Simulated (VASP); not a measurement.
# Si2MoN4 in VASP: relaxation of the atoms with PBE+D3(BJ)

Aim: the relaxation of the atoms of Si2MoN4 with PBE+D3(BJ).

All numbers are computed with VASP 6.6.1; they aren't measurements. Logs are shortened: lines on timing, memory, paths and dates and some standing lists are left out, and cuts for length are marked.

**1. Starting point**

The cell holds a slab with vacuum, 7 atoms: a = 2.776 Å, b = 2.776 Å, c = 28.433 Å, α = 90.00°, β = 90.00°, γ = 120.00°.

The cell was built by a generator and needn't be a form met in nature.

**2. Relaxation of the atoms, PBE+D3(BJ)**

The input, INCAR:

```
  PREC = Accurate
  ENCUT = 520
  EDIFF = 1E-6
  ISMEAR = 0
  SIGMA = 0.04
  LREAL = F
  LASPH = T
  NELM = 120
  ALGO = Normal
  ISIF = 2
  LWAVE = F
  LCHARG = F
  LDIPOL = T
  IDIPOL = 3
  DIPOL = 0.5 0.5 0.500
  GGA = PE
  IVDW = 12
  IBRION = 2
  NSW = 90
  EDIFFG = -0.02
```

The input, KPOINTS:

```
Automatic mesh
0
Gamma
  15 15 1
```

The input, POSCAR:

```
Si2MoN4
1.0
    2.7760588100      0.0000000000      0.0000000000
   -1.3880294100      2.4041373900      0.0000000000
    0.0000000000      0.0000000000     28.4332588800
N Si Mo
4 2 1
Direct
    0.3333330000      0.6666670000      0.3769047200
    1.0000000000      0.0000000000      0.4560374000
    1.0000000000      0.0000000000      0.5439626000
    0.3333330000      0.6666670000      0.6230952800
    1.0000000000      0.0000000000      0.3944897600
    1.0000000000      0.0000000000      0.6055102400
    0.6666660000      0.3333340000      0.5000000000
```

Potentials or basis: VASP PAW PBE potentials, release 64 (N, Si, Mo_sv).

On the command line:

```console
> cat potpaw_PBE.64/N/POTCAR potpaw_PBE.64/Si/POTCAR potpaw_PBE.64/Mo_sv/POTCAR > POTCAR
> mpirun -np 1 vasp_std > vasp.out
```

OUTCAR:

```text
PREC = Accurate
   ENCUT = 520
   EDIFF = 1E-6
   ISMEAR = 0
   LREAL = F
   LASPH = T
   NELM = 120
   ISIF = 2
   GGA = PE
   IVDW = 12
   IBRION = 2
   NSW = 90
   EDIFFG = -0.02
 IVDW          = 12

 ion  position               nearest neighbor table
   1  0.333  0.667  0.377-   5 1.68   5 1.68   5 1.68
   2  0.000  0.000  0.456-   5 1.75   7 2.03   7 2.03   7 2.03
   3  0.000  0.000  0.544-   6 1.75   7 2.03   7 2.03   7 2.03
   4  0.333  0.667  0.623-   6 1.68   6 1.68   6 1.68
   5  0.000  0.000  0.394-   1 1.68   1 1.68   1 1.68   2 1.75
   6  0.000  0.000  0.606-   4 1.68   4 1.68   4 1.68   3 1.75
   7  0.667  0.333  0.500-   2 2.03   3 2.03   2 2.03   3 2.03   2 2.03   3 2.03

  LATTYP: Found a hexagonal cell.
 ALAT       =     2.7760588100
 C/A-ratio  =    10.2423114300

  Lattice vectors:

 A1 = (   2.7760588100,   0.0000000000,   0.0000000000)
 A2 = (  -1.3880294100,   2.4041373900,   0.0000000000)
 A3 = (   0.0000000000,   0.0000000000,  28.4332588800)

Analysis of symmetry for initial positions (statically):
=====================================================================
 Subroutine PRICEL returns:
 Original cell was already a primitive cell.

 Routine SETGRP: Setting up the symmetry group for a
 hexagonal supercell.

 Subroutine GETGRP returns: Found 12 space group operations
 (whereof 12 operations were pure point group operations)
 out of a pool of 24 trial point group operations.

The static configuration has the point symmetry D_3h.

Analysis of symmetry for dynamics (positions and initial velocities):
=====================================================================
 Subroutine PRICEL returns:
 Original cell was already a primitive cell.

 Routine SETGRP: Setting up the symmetry group for a
 hexagonal supercell.

 Subroutine GETGRP returns: Found 12 space group operations
 (whereof 12 operations were pure point group operations)
 out of a pool of 24 trial point group operations.

The dynamic configuration has the point symmetry D_3h.

 Subroutine INISYM returns: Found 12 space group operations
 (whereof 12 operations are pure point group operations),
 and found     1 'primitive' translations

----------------------------------------------------------------------------------------

                                     Primitive cell

  volume of cell :     189.7643

  direct lattice vectors                    reciprocal lattice vectors
     2.776058810  0.000000000  0.000000000     0.360222916  0.207974804  0.000000000
    -1.388029410  2.404137390  0.000000000     0.000000000  0.415949606  0.000000000
     0.000000000  0.000000000 28.433258880     0.000000000  0.000000000  0.035170080

  length of vectors
     2.776058810  2.776058759 28.433258880     0.415949598  0.415949606  0.035170080

  position of ions in fractional coordinates (direct lattice)
     0.333333000  0.666667000  0.376904720
     0.000000000  0.000000000  0.456037400
     0.000000000  0.000000000  0.543962600
     0.333333000  0.666667000  0.623095280
     0.000000000  0.000000000  0.394489760
     0.000000000  0.000000000  0.605510240
     0.666666000  0.333334000  0.500000000

  ion indices of the primitive-cell ions
   primitive index   ion index
                 1           1
                 2           2
                 3           3
                 4           4
                 5           5
                 6           6
                 7           7

----------------------------------------------------------------------------------------

 KPOINTS: Automatic mesh

Automatic generation of k-mesh.
 Grid dimensions read from file:
 generate k-points for:   15   15    1

 Generating k-lattice:

  Cartesian coordinates                     Fractional coordinates (reciprocal lattice)
     0.024014861  0.013864987  0.000000000     0.066666667 -0.000000000  0.000000000
     0.000000000  0.027729974  0.000000000     0.000000000  0.066666667  0.000000000
     0.000000000  0.000000000  0.035170080     0.000000000  0.000000000  1.000000000

  Length of vectors
     0.027729973  0.027729974  0.035170080

  Shift w.r.t. Gamma in fractional coordinates (k-lattice)
     0.000000000  0.000000000  0.000000000

 Subroutine IBZKPT returns following result:
 ===========================================

 Found     27 irreducible k-points:

 Following reciprocal coordinates:
            Coordinates               Weight
  0.000000  0.000000  0.000000      1.000000
  0.066667  0.000000  0.000000      6.000000
  0.133333 -0.000000  0.000000      6.000000
  0.200000 -0.000000  0.000000      6.000000
  0.266667 -0.000000  0.000000      6.000000
  0.333333 -0.000000  0.000000      6.000000
[... 16 lines left out ...]
  0.333333  0.200000  0.000000     12.000000
  0.400000  0.200000  0.000000      6.000000
 [... further k-points ...]
   k-points           NKPTS =     27   k-points in BZ     NKDIM =     27   number of bands    NBANDS=     25
   number of dos      NEDOS =    301   number of ions     NIONS =      7
   total plane-waves  NPLWV = 124416
   dimension x,y,z NGX =    24 NGY =   24 NGZ =  216
   dimension x,y,z NGXF=    48 NGYF=   48 NGZF=  432
   ions per type =               4   2   1
   NGX,Y,Z   is equivalent  to a cutoff of  14.37, 14.37, 12.63 a.u.
   NGXF,Y,Z  is equivalent  to a cutoff of  28.75, 28.75, 25.26 a.u.
 SYSTEM =  unknown system
   PREC   = accura    normal or accurate (medium, high low for compatibility)
   ISTART =      0    job   : 0-new  1-cont  2-samecut
   ICHARG =      2    charge: 1-file 2-atom 10-const
   ISPIN  =      1    spin polarized calculation?
   LNONCOLLINEAR =      F non collinear calculations
   LSORBIT =      F    spin-orbit coupling
   LASPH  =      T    aspherical Exc in radial PAW
   ENCUT  =  520.0 eV  38.22 Ry    6.18 a.u.   5.16  5.16 52.87*2*pi/ulx,y,z
   NELM   =    120;   NELMIN=  2; NELMDL= -5     # of ELM steps
   EDIFF  = 0.1E-05   stopping-criterion for ELM
   LREAL  =      F    real-space projection
   EDIFFG = -.2E-01   stopping-criterion for IOM
   NSW    =     90    number of steps for IOM
   IBRION =      2    ionic relax: 0-MD 1-quasi-New 2-CG
   NFREE  =      1    steps in history (QN), initial steepest desc. (CG)
   ISIF   =      2    stress and relaxation
   ISYM   =      2    0-nonsym 1-usesym 2-fastsym
   POTIM  = 0.5000    time-step for ionic-motion
   TEBEG  =    0.0;   TEEND  =   0.0 temperature during run
   PSTRESS=    0.0 pullay stress
   NELECT =      42.0000    total number of electrons
   NUPDOWN=      -1.0000    fix difference up-down
   EMIN   =  10.00;   EMAX   =-10.00  energy-range for DOS
   EFERMI =   0.00;   METHOD = LEGACY
   ISMEAR =     0;   SIGMA  =   0.04  broadening in eV -4-tet -1-fermi 0-gaus
   EFERMI_NEDOS =   21; number of points for ismear=-14 and -15
   IALGO  =     38    algorithm
   IMIX   =      4    mixing-type and parameters
     AMIX     =   0.40;   BMIX     =  1.00
     AMIX_MAG =   1.60;   BMIX_MAG =  1.00
  volume/ion in A,a.u.               =      27.11       182.94
  Fermi-wavevector in a.u.,A,eV,Ry     =   0.990269  1.871337 13.342311  0.980632
  Thomas-Fermi vector in A             =   2.121927
   LORBIT       =      0    0 simple, 1 ext, 2 COOP (PROOUT), +10 PAW based schemes
   GGA     = PE    functional components
   LHFCALC =     F    Hartree Fock is set to
   AEXX    =    0.0000 exact exchange contribution
   IVDW    =    12    specifies the selected vdW correction
   LEPSILON=     F    determine dielectric tensor
   LRPA    =     F    only Hartree local field effects (RPA)
 conjugate gradient relaxation of ions
 non-spin polarized calculation
 Gauss-broadening in eV      SIGMA  =   0.04
  energy-cutoff  :      520.00
  volume of cell :      189.76
 maximum number of plane-waves:      5143
 NGX is ok and might be reduce to    24
   NGX = 11   NGY = 11   NGZ =105

--------------------------------------- Ionic step        1  -------------------------------------------

 number of electron      41.9999998 magnetization

 Free energy of the ion-electron system (eV)
  ---------------------------------------------------
  ext. energy  EPLUGINS =         0.00000000
  ---------------------------------------------------
  free energy    TOTEN  =       -60.87188876 eV

  energy without entropy =      -60.87188876  energy(sigma->0) =      -60.87188876

 E-fermi :   0.3691     XC(G=0):  -4.5507

 val. band max:        0.0603838305   @ k =   0.0000   0.0000   0.0000
 cond. band min:       2.6340097267   @ k =   0.4667  -0.0000   0.0000
 fundamental gap:      2.5736258963
 Fermi energy:         0.3690608561

 k-point     1 :       0.0000    0.0000    0.0000
  band No.  band energies     occupation
      1     -60.9310      2.00000
      2     -35.1644      2.00000
      3     -34.4563      2.00000
      4     -34.4563      2.00000
      5     -19.7056      2.00000
      6     -19.6392      2.00000
[... 661 lines left out ...]
     24       4.5115      0.00000
     25       5.0308      0.00000

 [... further k-points ...]

------------------------ aborting loop because EDIFF is reached ----------------------------------------

 Edisp (eV)   -2.01147

 E8    (eV) :    -0.7925

  FORCE on cell =-STRESS in cart. coord.  units (eV):
  Direction    XX          YY          ZZ          XY          YZ          ZX
  --------------------------------------------------------------------------------------
  -------------------------------------------------------------------------------------
  Total      16.77619    16.77619     2.04668    -0.00000     0.00000     0.00000
  in kB     141.64113   141.64113    17.28005    -0.00000     0.00000     0.00000
  external pressure =      100.19 kB  Pullay stress =        0.00 kB
[... 112 lines left out ...]
  FREE ENERGIE OF THE ION-ELECTRON SYSTEM (eV)
  ---------------------------------------------------
  free  energy   TOTEN  =       -62.9620918150 eV

  energy  without entropy=      -62.9620918150  energy(sigma->0) =      -62.96209182

[... ionic steps 4 to 7 ...]

--------------------------------------- Ionic step        8  -------------------------------------------

 number of electron      42.0000011 magnetization

------------------------ aborting loop because EDIFF is reached ----------------------------------------

 Edisp (eV)   -1.99512

 E8    (eV) :    -0.7862
[... 30 lines left out ...]
  FREE ENERGIE OF THE ION-ELECTRON SYSTEM (eV)
  ---------------------------------------------------
  free  energy   TOTEN  =       -62.9962174975 eV

  energy  without entropy=      -62.9962174975  energy(sigma->0) =      -62.99621750

 dipolmoment           0.000000      0.000000      0.000000 electrons x Angstroem

--------------------------------------- Ionic step        9  -------------------------------------------

 number of electron      42.0000011 magnetization

------------------------ aborting loop because EDIFF is reached ----------------------------------------

 Edisp (eV)   -1.99431

 E8    (eV) :    -0.7858
[... 34 lines left out ...]
  energy  without entropy=      -62.9957332698  energy(sigma->0) =      -62.99573327

--------------------------------------- Ionic step       10  -------------------------------------------

 number of electron      42.0000011 magnetization

 dipolmoment           0.000000      0.000000     -0.000000 electrons x Angstroem

 Free energy of the ion-electron system (eV)
  ---------------------------------------------------
  ext. energy  EPLUGINS =         0.00000000
  ---------------------------------------------------
  free energy    TOTEN  =       -61.00135487 eV

  energy without entropy =      -61.00135487  energy(sigma->0) =      -61.00135487

 E-fermi :  -0.2676     XC(G=0):  -4.5987

 val. band max:       -0.5695789179   @ k =   0.3333   0.3333   0.0000
 cond. band min:       2.1790439545   @ k =   0.3333   0.3333   0.0000
 fundamental gap:      2.7486228724
 Fermi energy:        -0.2675944653

 k-point     1 :       0.0000    0.0000    0.0000
  band No.  band energies     occupation
      1     -61.5819      2.00000
      2     -35.7910      2.00000
      3     -35.0938      2.00000
      4     -35.0938      2.00000
      5     -19.7554      2.00000
      6     -19.6704      2.00000
[... 661 lines left out ...]
     24       3.9361      0.00000
     25       4.4371      0.00000

 [... further k-points ...]

------------------------ aborting loop because EDIFF is reached ----------------------------------------

 vacuum level on the upper side and lower side of the slab       (xc-potential included)        -0.009        -0.009

 Edisp (eV)   -1.99492

 E8    (eV) :    -0.7861

  FORCE on cell =-STRESS in cart. coord.  units (eV):
  Direction    XX          YY          ZZ          XY          YZ          ZX
  --------------------------------------------------------------------------------------
  -------------------------------------------------------------------------------------
  Total      13.96190    13.96190    -0.09663    -0.00000     0.00000     0.00000
  in kB     117.88011   117.88010    -0.81582    -0.00000     0.00000     0.00000
  external pressure =       78.31 kB  Pullay stress =        0.00 kB
[... 22 lines left out ...]
  FREE ENERGIE OF THE ION-ELECTRON SYSTEM (eV)
  ---------------------------------------------------
  free  energy   TOTEN  =       -62.9962739683 eV

  energy  without entropy=      -62.9962739683  energy(sigma->0) =      -62.99627397

 reached required accuracy - stopping structural energy minimisation

 vacuum level on the upper side and lower side of the slab         5.305         5.305
```

It took 11 min on 1 thread of Intel Xeon Platinum 8488C (Sapphire Rapids), shared host; peak memory 0.46 GiB.

Results:

```yaml
Free_energy: -62.9963 eV
Energy_gained_by_relaxing: 16.1 meV/atom
Ionic_steps: 10
Band_gap_on_the_k_mesh: 2.75 eV, direct
Dispersion_energy_per_atom: -0.285 eV
```

Forces on the atoms (eV/Å):
```
N    0.000  0.000 -0.001
N    0.000  0.000  0.003
N    0.000  0.000 -0.003
N    0.000  0.000  0.001
Si   0.000  0.000  0.002
Si   0.000  0.000 -0.002
Mo   0.000  0.000  0.000
```

The path:
| step | energy change (eV) | largest force (eV/Å) | pressure (GPa) |
| --- | --- | --- | --- |
| 1 | 0.0000 | 1.5519 | 10.02 |
| 2 | 0.4029 | 5.1614 | 9.39 |
| 3 | -0.0787 | 0.5035 | 9.56 |
| 4 | -0.0952 | 0.2668 | 9.06 |
| 5 | -0.0954 | 0.3176 | 9.00 |
| 6 | -0.1073 | 0.1749 | 8.49 |
| 7 | -0.1129 | 0.0491 | 7.86 |
| 8 | -0.1129 | 0.0483 | 7.84 |
| 9 | -0.1124 | 0.1403 | 7.84 |
| 10 | -0.1129 | 0.0030 | 7.83 |

Final structure:
```cif
data_structure
_symmetry_space_group_name_H-M 'P 1'
_symmetry_Int_Tables_number 1
_cell_length_a 2.7761
_cell_length_b 2.7761
_cell_length_c 28.4333
_cell_angle_alpha 90.000
_cell_angle_beta 90.000
_cell_angle_gamma 120.000
_cell_volume 189.76
loop_
_atom_site_label
_atom_site_type_symbol
_atom_site_fract_x
_atom_site_fract_y
_atom_site_fract_z
_atom_site_occupancy
N1 N 0.33333 0.66667 0.37410 1
N2 N 0.00000 0.00000 0.45493 1
N3 N 0.00000 0.00000 0.54507 1
N4 N 0.33333 0.66667 0.62590 1
Si1 Si 0.00000 0.00000 0.39402 1
Si2 Si 0.00000 0.00000 0.60598 1
Mo1 Mo 0.66667 0.33333 0.50000 1
```
